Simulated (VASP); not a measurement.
Here is the system:

```xyz
2
Lattice="0.0000 2.2923 2.2923 2.2923 0.0000 2.2923 2.2923 2.2923 0.0000" Properties=species:S:1:pos:R:3 pbc="T T T"
Nb     0.0000     0.0000     0.0000
C      2.2923     2.2923     2.2923
```

Level of theory: revPBE GGA, VASP's PBE PAW potentials (set 64) (plane waves; VASP). Run with 520 eV cut-off, 14×14×14 Γ-centred mesh, first-order Methfessel-Paxton smearing of 0.10 eV, potentials Nb_sv C.

**Question.** Give the stress tensor in GPa (positive for a compressed cell).

**Answer.** 
```
-15.05    0.00    0.00
  0.00  -15.05    0.00
  0.00    0.00  -15.05
```
The pressure is its mean diagonal, -15.05 GPa.

The compound is NbC in the rock salt structure. This cell is one point of a volume scan, at 1.06 of the reference volume. The electron count is odd and the run is not spin-polarised, which forces a metal.
